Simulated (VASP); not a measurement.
Write the native input for VASP 6.6.1 that does the following.

| Quantity | Value |
| --- | --- |
| Task | single point |
| Functional | PBEsol |
| Potentials or basis | VASP PAW PBE potentials, release 64 (Ru_pv, F) |
| Cutoff | 520 eV |
| k mesh | 7 × 7 × 7 |
| Occupations | gaussian, width 0.05 eV |
| Spin | collinear spin, ferromagnetic start |
| Starting moments | [1.0, 0.0, 0.0] μB |
| Fixed moment | 0 μB |
| Hubbard terms | Ru d U = 8 eV |
| Further INCAR settings | ALGO = Normal; EDIFF = 1e-06 |

The structure of RuF2 lies in POSCAR:

```
RuF2
1.0
    1.4766179400      0.8525257600      4.4643721500
   -1.4766179400      0.8525257600      4.4643721500
    0.0000000000     -1.7050515300      4.4643721500
Ru F
1 2
Direct
    0.0000000000      0.0000000000      0.0000000000
    0.2520000000      0.2520000000      0.2520000000
    0.7480000000      0.7480000000      0.7480000000
```

The cell was built by a generator and needn't be a form met in nature.

One way to write it, as run:

INCAR

```
SYSTEM = RuF2
ALGO = Normal ; EDIFF = 1E-6
ENCUT = 520 ; GGA = PS
ISIF = 2 ; ISMEAR = 0
ISPIN = 2 ; LASPH = .TRUE.
LCHARG = .FALSE. ; LDAU = .TRUE.
LDAUJ = 0 0 ; LDAUL = 2 -1
LDAUPRINT = 1 ; LDAUTYPE = 2
LDAUU = 8 0 ; LMAXMIX = 4
LORBIT = 11 ; LREAL = .FALSE.
LWAVE = .FALSE. ; MAGMOM = 1 0 0
NELM = 80 ; NUPDOWN = 0
PREC = Accurate ; SIGMA = 0.05
```

KPOINTS

```
k-points
0
G
  7 7 7
  0 0 0
```

Potentials or basis: VASP PAW PBE potentials, release 64 (Ru_pv, F).

Command:

```sh
$ cat potpaw_PBE.64/Ru_pv/POTCAR potpaw_PBE.64/F/POTCAR > POTCAR
$ mpirun -np 1 vasp_std > vasp.out
```

Results of the run:

- Pressure: 32.9 GPa
- Largest force: 1.858 eV/Å
- Net moment: 0.00 μB per cell
- Valence electrons inside the program's atomic spheres: Ru 12.64; F 6.13

Caveat: the pressure on the cell as given is tens of GPa; the PAW data sets were made with another functional, which shifts forces and pressure a little; the total moment is fixed, so each spin has its own Fermi level.

Wall time 85 s on 1 thread of AMD EPYC 9R45 96-Core Processor (Zen 5), with other jobs on the host, peak memory 0.23 GiB.
